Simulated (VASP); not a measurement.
# Ti7PbO16 (a cell with a defect) in VASP: single point with PBE

Aim: the single point of Ti7PbO16 (a cell with a defect) with PBE.

All numbers are computed with VASP 6.6.1; they aren't measurements. Logs are shortened: lines on timing, memory, paths and dates and some standing lists are left out, and cuts for length are marked.

### Step 1. The cell of the first run

The cell holds a defect, 24 atoms: a = 5.352 Å, b = 5.352 Å, c = 10.240 Å, α = 105.15°, β = 74.85°, γ = 90.00°.

### Step 2. Single point, PBE

Contents of INCAR:

```
ALGO = Normal
EDIFF = 1E-6
ENCUT = 520
GGA = PE
ISIF = 2
ISMEAR = 0
ISYM = 0
LASPH = True
LCHARG = True
LELF = True
LREAL = Auto
LUSENCCL = False
LVHAR = True
LWAVE = False
NBANDS = 115
NELM = 60
PREC = Accurate
SIGMA = 0.01
```

Contents of KPOINTS:

```
k-points
0
Gamma
  3 3 2
```

Contents of POSCAR:

```
Ti7PbO16
1.0
   -3.7842000000     -3.7842000000      0.0000000000
   -3.7842000000      3.7842000000      0.0000000000
    0.0000000000     -3.7842000000     -9.5146000000
Pb Ti O
1 7 16
Direct
    0.0000000000      0.0000000000      0.0000000000
    0.2500000000      0.2500000000      0.5000000000
    0.5000000000      0.5000000000      0.0000000000
    0.7500000000      0.7500000000      0.5000000000
    0.8762850761      0.1237149239      0.7375432503
    0.1237149239      0.3861716735      0.2624567497
    0.3861716735      0.6138283265      0.7375432503
    0.6138283265      0.8762850761      0.2624567497
    0.1143836375      0.8856163625      0.7712327250
    0.3522456221      0.1477543779      0.2955087558
    0.6084777889      0.3915222111      0.7830444223
    0.8522456221      0.6477543779      0.2955087558
    0.9694020293      0.0305979707      0.5333192356
    0.2356632336      0.2913365624      0.0556733288
    0.4972787351      0.5027212649      0.5333192356
    0.7086634376      0.7643367664      0.0556733288
    0.7643367664      0.2356632336      0.9443266712
    0.0305979707      0.4972787351      0.4666807644
    0.2913365624      0.7086634376      0.9443266712
    0.5027212649      0.9694020293      0.4666807644
    0.3915222111      0.6084777889      0.2169555777
    0.6477543779      0.8522456221      0.7044912442
    0.8856163625      0.1143836375      0.2287672750
    0.1477543779      0.3522456221      0.7044912442
```

Potentials or basis: VASP PAW PBE potentials, release 64 (Pb_d, Ti_sv, O).

On the command line:

```
cat potpaw_PBE.64/Pb_d/POTCAR potpaw_PBE.64/Ti_sv/POTCAR potpaw_PBE.64/O/POTCAR > POTCAR
mpirun -np 1 vasp_std > vasp.out
```

OUTCAR:

```text
EDIFF = 1E-6
   ENCUT = 520
   GGA = PE
   ISIF = 2
   ISMEAR = 0
   ISYM = 0
   LASPH = True
   LREAL = Auto
   NELM = 60
   PREC = Accurate

 ion  position               nearest neighbor table
   1  0.000  0.000  0.000-  17 2.06  16 2.06  14 2.06  19 2.06   9 2.18  23 2.18   7 3.16   6 3.16
                             8 3.16   5 3.16
   2  0.250  0.250  0.500-  18 1.92  15 1.92  13 1.92  20 1.92  10 1.95  24 1.95
   3  0.500  0.500  0.000-  14 1.87  16 1.87  17 1.87  19 1.87  11 2.06  21 2.06
   4  0.750  0.750  0.500-  20 1.92  15 1.92  13 1.92  18 1.92  12 1.95  22 1.95
   5  0.876  0.124  0.738-  11 1.90  22 1.92  24 1.92  13 1.94   9 1.96  17 1.97   1 3.16
   6  0.124  0.386  0.262-  21 1.90  10 1.92  12 1.92  18 1.94  23 1.96  14 1.97   1 3.16
   7  0.386  0.614  0.738-  11 1.90  22 1.92  24 1.92  15 1.94   9 1.96  19 1.97   1 3.16
   8  0.614  0.876  0.262-  21 1.90  12 1.92  10 1.92  20 1.94  23 1.96  16 1.97   1 3.16
   9  0.114  0.886  0.771-   7 1.96   5 1.96   1 2.18
  10  0.352  0.148  0.296-   6 1.92   8 1.92   2 1.95
  11  0.608  0.392  0.783-   5 1.90   7 1.90   3 2.06
  12  0.852  0.648  0.296-   8 1.92   6 1.92   4 1.95
  13  0.969  0.031  0.533-   2 1.92   4 1.92   5 1.94
  14  0.236  0.291  0.056-   3 1.87   6 1.97   1 2.06
[... 8 lines left out ...]
  23  0.886  0.114  0.229-   6 1.96   8 1.96   1 2.18
  24  0.148  0.352  0.704-   7 1.92   5 1.92   2 1.95

IMPORTANT INFORMATION: All symmetrisations will be switched off!
NOSYMM: (Re-)initialisation of all symmetry stuff for point group C_1.

----------------------------------------------------------------------------------------

                                     Primitive cell

  volume of cell :     272.5014

  direct lattice vectors                    reciprocal lattice vectors
    -3.784200000 -3.784200000  0.000000000    -0.132128323 -0.132128323  0.052550817
    -3.784200000  3.784200000  0.000000000    -0.132128323  0.132128323 -0.052550817
     0.000000000 -3.784200000 -9.514600000    -0.000000000  0.000000000 -0.105101633

  length of vectors
     5.351666963  5.351666963 10.239520633     0.194106609  0.194106609  0.105101633

  position of ions in fractional coordinates (direct lattice)
     0.000000000  0.000000000  0.000000000
     0.250000000  0.250000000  0.500000000
     0.500000000  0.500000000  0.000000000
     0.750000000  0.750000000  0.500000000
     0.876285076  0.123714924  0.737543250
     0.123714924  0.386171674  0.262456750
[... 16 lines left out ...]
     0.885616363  0.114383637  0.228767275
     0.147754378  0.352245622  0.704491244

  ion indices of the primitive-cell ions
   primitive index   ion index
                 1           1
                 2           2
                 3           3
                 4           4
                 5           5
                 6           6
[... 16 lines left out ...]
                23          23
                24          24

----------------------------------------------------------------------------------------

 KPOINTS: k-points

Automatic generation of k-mesh.
 Grid dimensions read from file:
 generate k-points for:    3    3    2

 Generating k-lattice:

  Cartesian coordinates                     Fractional coordinates (reciprocal lattice)
    -0.044042774 -0.044042774  0.017516939     0.333333333  0.000000000 -0.000000000
    -0.044042774  0.044042774 -0.017516939     0.000000000  0.333333333  0.000000000
    -0.000000000  0.000000000 -0.052550817     0.000000000  0.000000000  0.500000000

  Length of vectors
     0.064702203  0.064702203  0.052550817

  Shift w.r.t. Gamma in fractional coordinates (k-lattice)
     0.000000000  0.000000000  0.000000000

 -----------------------------------------------------------------------------
|                                                                             |
|           W    W    AA    RRRRR   N    N  II  N    N   GGGG   !!!           |
|           W    W   A  A   R    R  NN   N  II  NN   N  G    G  !!!           |
|           W    W  A    A  R    R  N N  N  II  N N  N  G       !!!           |
|           W WW W  AAAAAA  RRRRR   N  N N  II  N  N N  G  GGG   !            |
|           WW  WW  A    A  R   R   N   NN  II  N   NN  G    G                |
|           W    W  A    A  R    R  N    N  II  N    N   GGGG   !!!           |
|                                                                             |
|     Your reciprocal lattice and k-lattice belong to different lattice       |
|     classes:                                                                |
|                                                                             |
|        The reciprocal lattice is body-centered tetragonal,                  |
|        whereas your k-lattice is base-centered monoclinic.                  |
|                                                                             |
|     Results are often still useful ...                                      |
|                                                                             |
 -----------------------------------------------------------------------------

 WARNING: IBZKPT: internal override: KBLOWUP is changed to .FALSE.
      ... skipping the blow-up phase ...

 Subroutine IBZKPT returns following result:
 ===========================================

 Found     10 irreducible k-points:

 Following reciprocal coordinates:
            Coordinates               Weight
  0.000000  0.000000  0.000000      1.000000
  0.333333  0.000000  0.000000      2.000000
  0.000000  0.333333  0.000000      2.000000
  0.333333  0.333333  0.000000      2.000000
 -0.333333  0.333333  0.000000      2.000000
  0.000000  0.000000  0.500000      1.000000
  0.333333  0.000000  0.500000      2.000000
  0.000000  0.333333  0.500000      2.000000
  0.333333  0.333333  0.500000      2.000000
 -0.333333  0.333333  0.500000      2.000000
   k-points           NKPTS =     10   k-points in BZ     NKDIM =     10   number of bands    NBANDS=    115
   number of dos      NEDOS =    301   number of ions     NIONS =     24
   total plane-waves  NPLWV = 128000
   dimension x,y,z NGX =    40 NGY =   40 NGZ =   80
   dimension x,y,z NGXF=    80 NGYF=   80 NGZF=  160
   ions per type =               1   7  16
   NGX,Y,Z   is equivalent  to a cutoff of  12.43, 12.43, 12.99 a.u.
   NGXF,Y,Z  is equivalent  to a cutoff of  24.85, 24.85, 25.98 a.u.
 SYSTEM =  unknown system
   PREC   = accura    normal or accurate (medium, high low for compatibility)
   ISTART =      0    job   : 0-new  1-cont  2-samecut
   ICHARG =      2    charge: 1-file 2-atom 10-const
   ISPIN  =      1    spin polarized calculation?
   LNONCOLLINEAR =      F non collinear calculations
   LSORBIT =      F    spin-orbit coupling
   LASPH  =      T    aspherical Exc in radial PAW
   ENCUT  =  520.0 eV  38.22 Ry    6.18 a.u.   9.95  9.95 19.04*2*pi/ulx,y,z
   NELM   =     60;   NELMIN=  2; NELMDL= -5     # of ELM steps
   EDIFF  = 0.1E-05   stopping-criterion for ELM
   LREAL  =      T    real-space projection
   EDIFFG = 0.1E-04   stopping-criterion for IOM
   NSW    =      0    number of steps for IOM
   IBRION =     -1    ionic relax: 0-MD 1-quasi-New 2-CG
   NFREE  =      0    steps in history (QN), initial steepest desc. (CG)
   ISIF   =      2    stress and relaxation
   ISYM   =      0    0-nonsym 1-usesym 2-fastsym
   POTIM  = 0.5000    time-step for ionic-motion
   TEBEG  =    0.0;   TEEND  =   0.0 temperature during run
   PSTRESS=    0.0 pullay stress
   NELECT =     194.0000    total number of electrons
   NUPDOWN=      -1.0000    fix difference up-down
   EMIN   =  10.00;   EMAX   =-10.00  energy-range for DOS
   EFERMI =   0.00;   METHOD = LEGACY
   ISMEAR =     0;   SIGMA  =   0.01  broadening in eV -4-tet -1-fermi 0-gaus
   EFERMI_NEDOS =   21; number of points for ismear=-14 and -15
   IALGO  =     38    algorithm
   IMIX   =      4    mixing-type and parameters
     AMIX     =   0.40;   BMIX     =  1.00
     AMIX_MAG =   1.60;   BMIX_MAG =  1.00
  volume/ion in A,a.u.               =      11.35        76.62
  Fermi-wavevector in a.u.,A,eV,Ry     =   1.461793  2.762388 29.073452  2.136838
  Thomas-Fermi vector in A             =   2.578083
   LORBIT       =      0    0 simple, 1 ext, 2 COOP (PROOUT), +10 PAW based schemes
   GGA     = PE    functional components
   LHFCALC =     F    Hartree Fock is set to
   AEXX    =    0.0000 exact exchange contribution
   IVDW    =     0    specifies the selected vdW correction
   LEPSILON=     F    determine dielectric tensor
   LRPA    =     F    only Hartree local field effects (RPA)
 non-spin polarized calculation
 Gauss-broadening in eV      SIGMA  =   0.01
  energy-cutoff  :      520.00
  volume of cell :      272.50
 maximum number of plane-waves:      7358
   NGX = 19   NGY = 19   NGZ = 39

 number of electron     194.0000036 magnetization

 Free energy of the ion-electron system (eV)
  ---------------------------------------------------
  ext. energy  EPLUGINS =         0.00000000
  ---------------------------------------------------
  free energy    TOTEN  =      -202.69038699 eV

  energy without entropy =     -202.69038699  energy(sigma->0) =     -202.69038699

 E-fermi :   4.0331     XC(G=0): -10.8504

 val. band max:        3.9629590869   @ k =   0.0000   0.0000   0.5000
 cond. band min:       5.9645030510   @ k =   0.0000   0.0000   0.0000
 fundamental gap:      2.0015439641
 Fermi energy:         4.0331417192

 k-point     1 :       0.0000    0.0000    0.0000
  band No.  band energies     occupation
      1     -52.5168      2.00000
      2     -52.5022      2.00000
      3     -52.4214      2.00000
      4     -52.4166      2.00000
      5     -52.4166      2.00000
      6     -52.4123      2.00000
[... 101 lines left out ...]
    108       7.6421      0.00000
    109       7.6422      0.00000
[... 1006 lines left out ...]
    108       7.5903      0.00000
    109       7.6462      0.00000
 [bands above 109 left out]

------------------------ aborting loop because EDIFF is reached ----------------------------------------

  FORCE on cell =-STRESS in cart. coord.  units (eV):
  Direction    XX          YY          ZZ          XY          YZ          ZX
  --------------------------------------------------------------------------------------
  -------------------------------------------------------------------------------------
  Total       25.4026487     25.4172800     26.7402644     -0.0000039     -0.0008442      0.0000028
  in kB      149.3553870    149.4414118    157.2199256     -0.0000229     -0.0049636      0.0000164
  external PRESSURE =     152.0055748 kB  Pullay stress =       0.0000000 kB

 VOLUME and BASIS-vectors are now :
 -----------------------------------------------------------------------------
  energy-cutoff  :      520.00
  volume of cell :      272.50
      direct lattice vectors                 reciprocal lattice vectors
    -3.784200000 -3.784200000  0.000000000    -0.132128323 -0.132128323  0.052550817
    -3.784200000  3.784200000  0.000000000    -0.132128323  0.132128323 -0.052550817
     0.000000000 -3.784200000 -9.514600000    -0.000000000  0.000000000 -0.105101633

 POSITION                                       TOTAL-FORCE (eV/Angst)
 -----------------------------------------------------------------------------------
      0.00000      0.00000      0.00000         0.000005     -0.000511      0.000840
     -1.89210     -1.89210     -4.75730        -0.000020      0.000685      0.000170
     -3.78420      0.00000      0.00000         0.000007      0.000475      0.000430
     -5.67630     -1.89210     -4.75730         0.000027      0.000650      0.000174
     -3.78420     -5.63889     -7.01743        -0.000017     -0.001722     -0.023474
     -1.92951     -0.00000     -2.49717        -0.005544     -0.004430      0.023000
[... 16 lines left out ...]
     -3.78420     -3.78420     -2.17663        -0.000074      0.002665     -0.046675
     -1.89210     -1.89210     -6.70295         0.000002     -0.001370     -0.047860
 -----------------------------------------------------------------------------------
    total drift:                                0.000019     -0.020947      0.001053

  FREE ENERGIE OF THE ION-ELECTRON SYSTEM (eV)
  ---------------------------------------------------
  free  energy   TOTEN  =      -202.6903869927 eV

  energy  without entropy=     -202.6903869927  energy(sigma->0) =     -202.69038699
```

It took 3.4 min on 1 × NVIDIA H100 80GB with 1 thread of AMD EPYC 7R13 (Zen 3), shared host; peak memory 1.5 GiB.

What came out:

```
Free energy            : -202.6904 eV
Pressure               : 15.2 GPa
Largest force          : 0.054 eV/Å
Band gap on the k mesh : 2.00 eV
```

Forces on the atoms (eV/Å):
```
Pb   0.000 -0.001  0.001
Ti   0.000  0.001  0.000
Ti   0.000  0.000  0.000
Ti   0.000  0.001  0.000
Ti   0.000 -0.002 -0.023
Ti  -0.006 -0.004  0.023
Ti   0.000 -0.005 -0.022
Ti   0.006 -0.004  0.023
O    0.000 -0.001  0.046
O    0.000  0.003  0.048
O    0.000  0.002  0.039
O    0.000  0.003  0.048
O    0.000 -0.002  0.053
O    0.039  0.004  0.009
O    0.000 -0.002  0.053
O   -0.039  0.004  0.009
O    0.000 -0.039 -0.009
O    0.000  0.002 -0.054
O    0.000  0.038 -0.009
O    0.000  0.002 -0.054
O    0.000  0.000 -0.039
O    0.000 -0.001 -0.048
O    0.000  0.003 -0.047
O    0.000 -0.001 -0.048
```

Levels at points of the mesh, in eV from the valence-band top:
```csv
k point,band 94,band 95,band 96,band 97,band 98,band 99,band 100,band 101
"(0.00, 0.00, 0.00)",-0.34,-0.25,-0.07,-0.07,2.00,2.40,2.68,2.82
"(0.00, 0.00, 0.50)",-0.39,-0.21,0.00,0.00,2.00,2.39,2.68,2.72
```

Caveat: spin-orbit coupling is left out, which moves the levels of the heavy elements.
